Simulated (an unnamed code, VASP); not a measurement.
# H2Pt8C: VASP beside the unnamed code

One calculation is typed for both programs; each brings its own data sets. How far apart do they land? The cell is taken from a series of runs on this material, whose earlier steps may have relaxed, scaled, displaced or heated it; both programs get it as it stands.

Calculated with the unnamed code; plane waves, with VASP 6.6.1 beside it; PBE.

## (1) Starting point

The cell holds 22 atoms: 4 H, 2 C and 16 Pt. Cell: a = 5.614 Å, b = 5.614 Å, c = 24.376 Å, α = 90.0°, β = 90.0°, γ = 60.0°. It derives from Pt. As first built, before any earlier steps moved the atoms or strained the cell (in the runner's words): kind adsorbate; added C2H4; site ontop; coverage_ml 0.25; cell 2x2; faces one. Vacuum lies along c.

## (2) the unnamed code: single point, PBE

The unnamed code runs on its PAW soft_1 files.

With cell and atoms fixed, the geometry can't cause a difference; cores, projectors, grids and the points listed under the comparison can.

input.yaml reads:

```yaml
crystal:
  lattice:
    - [5.6144278426, 0.0, 0.0]
    - [2.8072139213, 4.8622371394, 0.0]
    - [0.0, 0.0, 24.376241706]
  atoms:
    - { symbol: H, position: [0.6852683693, 0.1838430887, 0.694184704] }
    - { symbol: H, position: [0.8745662718, 0.8048498495, 0.6947907804] }
    - { symbol: H, position: [0.1311899534, 0.183975287, 0.6941766863] }
    - { symbol: H, position: [0.321138883, 0.8049882604, 0.6947374406] }
    - { symbol: C, position: [0.877268372, -0.0060573037, 0.6860723826] }
    - { symbol: C, position: [0.1292171102, -0.0059786087, 0.6860547975] }
    - { symbol: Pt, position: [0.0055457584, -0.01103713, 0.6020160296] }
    - { symbol: Pt, position: [0.503856459, -0.0076251841, 0.5860637445] }
    - { symbol: Pt, position: [0.0029621805, 0.4919285024, 0.5866943032] }
    - { symbol: Pt, position: [0.5051540068, 0.4919350249, 0.5867005433] }
    - { symbol: Pt, position: [0.8363961117, 0.3272529536, 0.4950768356] }
    - { symbol: Pt, position: [0.3344416669, 0.3311565307, 0.4935618184] }
    - { symbol: Pt, position: [0.8379007612, 0.8345345493, 0.4956526665] }
    - { symbol: Pt, position: [0.3276288271, 0.8345255955, 0.4956531604] }
    - { symbol: Pt, position: [0.166666667, 0.166666667, 0.401705919] }
    - { symbol: Pt, position: [0.666666667, 0.166666667, 0.401705919] }
    - { symbol: Pt, position: [0.166666667, 0.666666667, 0.401705919] }
    - { symbol: Pt, position: [0.666666667, 0.666666667, 0.401705919] }
    - { symbol: Pt, position: [0.0, 0.0, 0.307676634] }
    - { symbol: Pt, position: [0.5, 0.0, 0.307676634] }
    - { symbol: Pt, position: [0.0, 0.5, 0.307676634] }
    - { symbol: Pt, position: [0.5, 0.5, 0.307676634] }
kpoints:
  mp_grid: { grid: [12, 12, 1] }
scf:
  occupations: { method: fermi_dirac, width: 0.05 }
  n_extra_bands: 19
hamiltonian:
  xc: pbe
  pseudopotentials: { kind: paw, paw: { folder: soft_1 } }
output:
  forces: true
  write_potential: true
  volumetric_format: []
  eigenstates:
    kpoints:
      - [-0.4314894, 0.044549, 0.0]
      - [-0.2883404, 0.1161236, 0.0]
      - [-0.1451916, 0.187698, 0.0]
      - [-0.0020426, 0.2592724, 0.0]
      - [0.1411064, 0.330847, 0.0]
      - [0.2842552, 0.4024214, 0.0]
      - [0.4274042, 0.4739958, 0.0]
      - [-0.4294468, -0.4544296, 0.0]
      - [-0.2862978, -0.3828552, 0.0]
      - [-0.143149, -0.3112806, 0.0]
      - [0.0, -0.2397062, 0.0]
      - [0.143149, -0.1681318, 0.0]
      - [0.2862978, -0.0965572, 0.0]
      - [0.4294468, -0.0249828, 0.0]
      - [-0.4274042, 0.0465916, 0.0]
      - [-0.2842552, 0.1181662, 0.0]
      - [-0.1411064, 0.1897406, 0.0]
      - [0.0020426, 0.261315, 0.0]
      - [0.1451916, 0.3328896, 0.0]
      - [0.2883404, 0.404464, 0.0]
      - [0.4314894, 0.4760386, 0.0]
      - [-0.4314894, 0.1685196, 0.0]
      - [-0.2883404, 0.2400942, 0.0]
      - [-0.1451916, 0.3116686, 0.0]
      - [-0.0020426, 0.3832432, 0.0]
      - [0.1411064, 0.4548176, 0.0]
      - [0.2842552, -0.473608, 0.0]
      - [0.4274042, -0.4020334, 0.0]
      - [-0.4294468, -0.330459, 0.0]
      - [-0.2862978, -0.2588846, 0.0]
      - [-0.143149, -0.18731, 0.0]
      - [0.0, -0.1157356, 0.0]
      - [0.143149, -0.0441612, 0.0]
      - [0.2862978, 0.0274134, 0.0]
      - [0.4294468, 0.0989878, 0.0]
      - [-0.4274042, 0.1705622, 0.0]
      - [-0.2842552, 0.2421368, 0.0]
      - [-0.1411064, 0.3137112, 0.0]
      - [0.0020426, 0.3852858, 0.0]
      - [0.1451916, 0.4568602, 0.0]
      - [0.2883404, -0.4715654, 0.0]
      - [0.4314894, -0.3999908, 0.0]
      - [-0.4314894, 0.2924904, 0.0]
      - [-0.2883404, 0.3640648, 0.0]
      - [-0.1451916, 0.4356392, 0.0]
      - [-0.0020426, -0.4927862, 0.0]
      - [0.1411064, -0.4212118, 0.0]
      - [0.2842552, -0.3496374, 0.0]
      - [0.4274042, -0.2780628, 0.0]
      - [-0.4294468, -0.2064884, 0.0]
      - [-0.2862978, -0.134914, 0.0]
      - [-0.143149, -0.0633394, 0.0]
      - [0.0, 0.008235, 0.0]
      - [0.143149, 0.0798094, 0.0]
      - [0.2862978, 0.151384, 0.0]
      - [0.4294468, 0.2229584, 0.0]
      - [-0.4274042, 0.294533, 0.0]
      - [-0.2842552, 0.3661074, 0.0]
      - [-0.1411064, 0.4376818, 0.0]
      - [0.0020426, -0.4907436, 0.0]
      - [0.1451916, -0.4191692, 0.0]
      - [0.2883404, -0.3475948, 0.0]
      - [0.4314894, -0.2760202, 0.0]
      - [-0.4314894, 0.416461, 0.0]
      - [-0.2883404, 0.4880354, 0.0]
      - [-0.1451916, -0.4403902, 0.0]
      - [-0.0020426, -0.3688156, 0.0]
      - [0.1411064, -0.2972412, 0.0]
      - [0.2842552, -0.2256668, 0.0]
      - [0.4274042, -0.1540922, 0.0]
      - [-0.4294468, -0.0825178, 0.0]
      - [-0.2862978, -0.0109432, 0.0]
      - [-0.143149, 0.0606312, 0.0]
      - [0.0, 0.1322056, 0.0]
      - [0.143149, 0.2037802, 0.0]
      - [0.2862978, 0.2753546, 0.0]
      - [0.4294468, 0.346929, 0.0]
      - [-0.4274042, 0.4185036, 0.0]
      - [-0.2842552, 0.490078, 0.0]
      - [-0.1411064, -0.4383476, 0.0]
      - [0.0020426, -0.366773, 0.0]
      - [0.1451916, -0.2951986, 0.0]
      - [0.2883404, -0.2236242, 0.0]
      - [0.4314894, -0.1520496, 0.0]
      - [-0.4314894, -0.4595684, 0.0]
      - [-0.2883404, -0.387994, 0.0]
      - [-0.1451916, -0.3164196, 0.0]
      - [-0.0020426, -0.244845, 0.0]
      - [0.1411064, -0.1732706, 0.0]
      - [0.2842552, -0.101696, 0.0]
      - [0.4274042, -0.0301216, 0.0]
      - [-0.4294468, 0.0414528, 0.0]
      - [-0.2862978, 0.1130274, 0.0]
      - [-0.143149, 0.1846018, 0.0]
      - [0.0, 0.2561762, 0.0]
      - [0.143149, 0.3277508, 0.0]
      - [0.2862978, 0.3993252, 0.0]
      - [0.4294468, 0.4708996, 0.0]
      - [-0.4274042, -0.4575258, 0.0]
      - [-0.2842552, -0.3859514, 0.0]
      - [-0.1411064, -0.3143768, 0.0]
      - [0.0020426, -0.2428024, 0.0]
      - [0.1451916, -0.171228, 0.0]
      - [0.2883404, -0.0996534, 0.0]
      - [0.4314894, -0.028079, 0.0]
      - [-0.4314894, -0.3355978, 0.0]
      - [-0.2883404, -0.2640234, 0.0]
      - [-0.1451916, -0.1924488, 0.0]
      - [-0.0020426, -0.1208744, 0.0]
      - [0.1411064, -0.0493, 0.0]
      - [0.2842552, 0.0222746, 0.0]
      - [0.4274042, 0.093849, 0.0]
      - [-0.4294468, 0.1654234, 0.0]
      - [-0.2862978, 0.236998, 0.0]
      - [-0.143149, 0.3085724, 0.0]
      - [0.0, 0.3801468, 0.0]
      - [0.143149, 0.4517214, 0.0]
      - [0.2862978, -0.4767042, 0.0]
      - [0.4294468, -0.4051296, 0.0]
      - [-0.4274042, -0.3335552, 0.0]
      - [-0.2842552, -0.2619808, 0.0]
      - [-0.1411064, -0.1904062, 0.0]
      - [0.0020426, -0.1188318, 0.0]
      - [0.1451916, -0.0472574, 0.0]
      - [0.2883404, 0.0243172, 0.0]
      - [0.4314894, 0.0958916, 0.0]
      - [-0.4314894, -0.2116272, 0.0]
      - [-0.2883404, -0.1400528, 0.0]
      - [-0.1451916, -0.0684782, 0.0]
      - [-0.0020426, 0.0030962, 0.0]
      - [0.1411064, 0.0746706, 0.0]
      - [0.2842552, 0.1462452, 0.0]
      - [0.4274042, 0.2178196, 0.0]
      - [-0.4294468, 0.289394, 0.0]
      - [-0.2862978, 0.3609686, 0.0]
      - [-0.143149, 0.432543, 0.0]
      - [0.0, -0.4958824, 0.0]
      - [0.143149, -0.424308, 0.0]
      - [0.2862978, -0.3527336, 0.0]
      - [0.4294468, -0.281159, 0.0]
      - [-0.4274042, -0.2095846, 0.0]
      - [-0.2842552, -0.1380102, 0.0]
      - [-0.1411064, -0.0664356, 0.0]
      - [0.0020426, 0.0051388, 0.0]
      - [0.1451916, 0.0767132, 0.0]
      - [0.2883404, 0.1482878, 0.0]
      - [0.4314894, 0.2198622, 0.0]
      - [-0.4314894, -0.0876566, 0.0]
      - [-0.2883404, -0.0160822, 0.0]
      - [-0.1451916, 0.0554924, 0.0]
      - [-0.0020426, 0.1270668, 0.0]
      - [0.1411064, 0.1986414, 0.0]
      - [0.2842552, 0.2702158, 0.0]
      - [0.4274042, 0.3417902, 0.0]
      - [-0.4294468, 0.4133648, 0.0]
      - [-0.2862978, 0.4849392, 0.0]
      - [-0.143149, -0.4434864, 0.0]
      - [0.0, -0.3719118, 0.0]
      - [0.143149, -0.3003374, 0.0]
      - [0.2862978, -0.228763, 0.0]
      - [0.4294468, -0.1571884, 0.0]
      - [-0.4274042, -0.085614, 0.0]
      - [-0.2842552, -0.0140396, 0.0]
      - [-0.1411064, 0.057535, 0.0]
      - [0.0020426, 0.1291094, 0.0]
      - [0.1451916, 0.200684, 0.0]
      - [0.2883404, 0.2722584, 0.0]
      - [0.4314894, 0.3438328, 0.0]
      - [-0.4314894, 0.036314, 0.0]
      - [-0.2883404, 0.1078886, 0.0]
      - [-0.1451916, 0.179463, 0.0]
      - [-0.0020426, 0.2510374, 0.0]
      - [0.1411064, 0.322612, 0.0]
      - [0.2842552, 0.3941864, 0.0]
      - [0.4274042, 0.4657608, 0.0]
      - [-0.4294468, -0.4626646, 0.0]
      - [-0.2862978, -0.3910902, 0.0]
      - [-0.143149, -0.3195158, 0.0]
      - [0.0, -0.2479412, 0.0]
      - [0.143149, -0.1763668, 0.0]
      - [0.2862978, -0.1047922, 0.0]
      - [0.4294468, -0.0332178, 0.0]
      - [-0.4274042, 0.0383566, 0.0]
      - [-0.2842552, 0.1099312, 0.0]
      - [-0.1411064, 0.1815056, 0.0]
      - [0.0020426, 0.25308, 0.0]
      - [0.1451916, 0.3246546, 0.0]
      - [0.2883404, 0.396229, 0.0]
      - [0.4314894, 0.4678034, 0.0]
      - [-0.4314894, 0.1602846, 0.0]
      - [-0.2883404, 0.2318592, 0.0]
      - [-0.1451916, 0.3034336, 0.0]
      - [-0.0020426, 0.375008, 0.0]
      - [0.1411064, 0.4465826, 0.0]
      - [0.2842552, -0.481843, 0.0]
      - [0.4274042, -0.4102686, 0.0]
      - [-0.4294468, -0.338694, 0.0]
      - [-0.2862978, -0.2671196, 0.0]
      - [-0.143149, -0.195545, 0.0]
      - [0.0, -0.1239706, 0.0]
      - [0.143149, -0.0523962, 0.0]
      - [0.2862978, 0.0191784, 0.0]
      - [0.4294468, 0.0907528, 0.0]
      - [-0.4274042, 0.1623272, 0.0]
      - [-0.2842552, 0.2339018, 0.0]
      - [-0.1411064, 0.3054762, 0.0]
      - [0.0020426, 0.3770506, 0.0]
      - [0.1451916, 0.4486252, 0.0]
      - [0.2883404, -0.4798004, 0.0]
      - [0.4314894, -0.408226, 0.0]
      - [-0.4314894, 0.2842552, 0.0]
      - [-0.2883404, 0.3558298, 0.0]
      - [-0.1451916, 0.4274042, 0.0]
      - [-0.0020426, 0.4989786, 0.0]
      - [0.1411064, -0.4294468, 0.0]
      - [0.2842552, -0.3578724, 0.0]
      - [0.4274042, -0.2862978, 0.0]
      - [-0.4294468, -0.2147234, 0.0]
      - [-0.2862978, -0.143149, 0.0]
      - [-0.143149, -0.0715744, 0.0]
      - [0.0, 0.0, 0.0]
    e_range: [-3.0, 1.5]
    unfold:
      supercell_matrix: [[2, 0, 0], [0, 2, 0], [0, 0, 1]]
      layers:
        axis: 3
        edges: [0.143582, 0.425192, 0.425292, 0.572092, 0.572192, 0.858884]
efield:
  axis: 3
  dipole_correction: true
```

Run with:

```console
$ dft run input.yaml --threads 8 --pin off --max-ram 40960MiB --backend cuda --events-out ev --progress --plain --runs-dir out
```

Numbers of over 12 decimals in the logs are rounded to 6 here.

Output:

```text
scf.n_extra_bands = 19 over 150 filled bands (N_el = 300.0): the run solves 169 bands
Engine: dft, aarch64-unknown-linux-gnu
Pseudopotentials: kind: paw
Pseudopotential: H, paw, valence charge 1, recommended cutoff 420 eV (normal), soft_1/H.paw
Pseudopotential: C, paw, valence charge 4, recommended cutoff 420 eV (normal), soft_1/C.paw
Pseudopotential: Pt, paw, valence charge 18, recommended cutoff 420 eV (normal), soft_1/Pt.paw
Functional definition: PBE
  parameter kappa = 0.804
  parameter beta = 0.066725
  exchange = pbe_x(kappa = kappa, mu = beta*pi^2/3)
  correlation = pbe_c(beta = beta)
[...]
Crystal: 22 atoms, lattice volume = 665.439 Å³
Basis set: ecut = 420 eV, 13065 PW (Γ), exchange–correlation on 80×80×360 points (8 copies of the dense FFT grid, shifted against one another)
Bands: 169, of which v1, the nominal top of the filled ones, is band 150 counted from 1 (149 counted from 0)
Symmetry: 1 space group operations
Space group: P1 (ITA 1), of the structure as read, at distance tolerance 8.7e-5 Å
k-points: 74 of 144 (time reversal used)
Non-local potential: H, projectors of the file, l = 0: 2, l = 1: 1
Non-local potential: C, projectors of the file, l = 0: 2, l = 1: 2, l = 2: 1
Non-local potential: Pt, projectors of the file, l = 0: 3, l = 1: 2, l = 2: 2, l = 3: 1
PAW form: soft (Blöchl's): semilocal exchange-correlation on the pseudo side does not see the compensation charge
PAW one-centre angular grid: H, 110 points (default); XC on 64 Gauss nodes
PAW one-centre angular grid: C, 110 points (default); XC on 64 Gauss nodes
PAW one-centre angular grid: Pt, 590 points (default); XC on 64 Gauss nodes
Initial density: superposition of atomic densities (neutral atoms: chi_scale 0, normalization atom)
Initial wavefunctions: pseudopotential atomic-orbital guess
[...]
Functional: x = pbe(κ = 0.804, μ = 0.219515), c = pbe(β = 0.066725)
SCF iter   1: F=—  HF=-200966.527337 eV  |F-HF|=—  |Δ(HF+E_count)|=         —  Δρ=6.94e-2  dr2=4.81e1  ethr=3.10e-3  p=-0.000 e·Å  D=-9.16e-7 V/Å  ΔV_dip=0.00 eV  dr2_dipole=3.12e-1  V_vac-E_F(+/−)=4.70/4.70 eV  ⟨swp⟩=7.2  Hψ=46859  notcnv=0  defer=49
efield: sawtooth ramp at fractional position 0.9512 (placed from the atoms, in the widest stretch of the axis that holds none; the zero of the levels goes with the place), width 0.1000; the density the first Hamiltonian is built on has a dipole p = -0.000 e·Å; the dipole correction subtracts the counter field D = -9.16e-7 V/Å, which shifts the + side's vacuum level by +0.00 eV against the − side's; the planar-averaged density in the ramp window peaks in size at 7.7e-6 e/Å³
preconditioner: auto → LDOS  [metal: Δε(μ)=0.001 eV  Ē_g=5.874 eV  σ=0.050 eV  W_gap=0.00  n_scr=150 (ndim 8)  ℏωp=18.9 eV  f_vac=0.512  D(μ)=30.58/eV (n_scr^D=292)  β→1.0]
SCF iter   2: F=—  HF=-200960.918322 eV  |F-HF|=—  |Δ(HF+E_count)|=    5.61e0  Δρ=4.71e-2  dr2=1.68e1  ethr=3.10e-3  p=0.382 e·Å  D=1.04e-1 V/Å  ΔV_dip=-2.53 eV  dr2_dipole=2.73e-1  V_vac-E_F(+/−)=3.10/5.63 eV  ⟨swp⟩=3.9  Hψ=34676  notcnv=0  defer=288
SCF iter   3: F=—  HF=-200956.721224 eV  |F-HF|=—  |Δ(HF+E_count)|=    4.20e0  Δρ=1.13e-2  dr2=1.51e0  ethr=3.10e-3  p=0.219 e·Å  D=5.97e-2 V/Å  ΔV_dip=-1.45 eV  dr2_dipole=9.07e-2  V_vac-E_F(+/−)=4.23/5.68 eV  ⟨swp⟩=2.9  Hψ=25977  notcnv=0  defer=373
SCF iter   4: F=—  HF=-200956.464975 eV  |F-HF|=—  |Δ(HF+E_count)|=   2.56e-1  Δρ=3.70e-3  dr2=5.60e-1  ethr=5.02e-4  p=0.255 e·Å  D=6.94e-2 V/Å  ΔV_dip=-1.69 eV  dr2_dipole=7.87e-3  V_vac-E_F(+/−)=3.87/5.56 eV  ⟨swp⟩=2.3  Hψ=21658  notcnv=0  defer=384
SCF iter   5: F=—  HF=-200956.434658 eV  |F-HF|=—  |Δ(HF+E_count)|=   3.03e-2  Δρ=1.86e-3  dr2=1.34e-1  ethr=1.87e-4  p=0.279 e·Å  D=7.60e-2 V/Å  ΔV_dip=-1.85 eV  dr2_dipole=1.51e-4  V_vac-E_F(+/−)=3.81/5.67 eV  ⟨swp⟩=2.0  Hψ=19599  notcnv=0  defer=390
SCF iter   6: F=—  HF=-200956.431186 eV  |F-HF|=—  |Δ(HF+E_count)|=   3.47e-3  Δρ=1.08e-3  dr2=2.51e-2  ethr=4.47e-5  p=0.280 e·Å  D=7.62e-2 V/Å  ΔV_dip=-1.86 eV  dr2_dipole=3.49e-5  V_vac-E_F(+/−)=3.81/5.67 eV  ⟨swp⟩=2.1  Hψ=16736  notcnv=0  defer=390
[...]
SCF 1 converged in 14 iterations: F = -200956.427089 eV  dr2 = 2.46e-8
[...]
SCF converged after 14 iterations
[...]
k-point 2: bands = ["-92.7994", "-92.6171", "-92.6038", "-92.6010", "-92.5902", "-92.5782", "-92.5721", "-92.5622", "-92.4134", "-92.1427", "-92.1223", "-92.1152", "-92.1072", "-92.0941", "-92.0847", "-92.0805", "-47.1450", "-46.9361", "-46.9223", "-46.9183", "-46.9103", "-46.9024", "-46.8849", "-46.8839", "-46.8484", "-46.7906", "-46.7558", "-46.7520", "-46.7281", "-46.7139", "-46.7035", "-46.6922", "-46.6900", "- [...]
  k-point 73: bands = ["-92.7994", "-92.6131", "-92.6063", "-92.6023", "-92.5868", "-92.5785", "-92.5747", "-92.5626", "-92.4136", "-92.1423", "-92.1209", "-92.1118", "-92.1111", "-92.0936", "-92.0845", "-92.0826", "-47.1451", "-46.8992", "-46.8883", "-46.8788", "-46.8707", "-46.8622", "-46.8291", "-46.8151", "-46.7945", "-46.7885", "-46.7754", "-46.7737", "-46.7366", "-46.7308", "-46.7250", "-46.7186", "-46.7056", " [...]
```

Wall time 24 s (1 × NVIDIA GB200 with 8 threads of Arm Neoverse V2, shared host); peak memory 9.6 GiB.

The column dr2 measures how far the density is from self-consistency, as an energy; F and HF (Harris–Foulkes) agree once it is small.

[end of part 1 of 2]

[Lines on the potential files, build, host, timing and source positions are cut from VASP's logs without a mark.]

[Logs are printed without paths, hosts, clocks, repeated set-up lines and the standing remarks that a program may print on its own settings, such as how far it seeks lower states.]

[Hosts, paths, dates, database ids (printed as entryN), source tags and the programs' standing remarks are cut or masked in the printed files.]

[VASP runs that did not converge can be left out without a line of their own.]
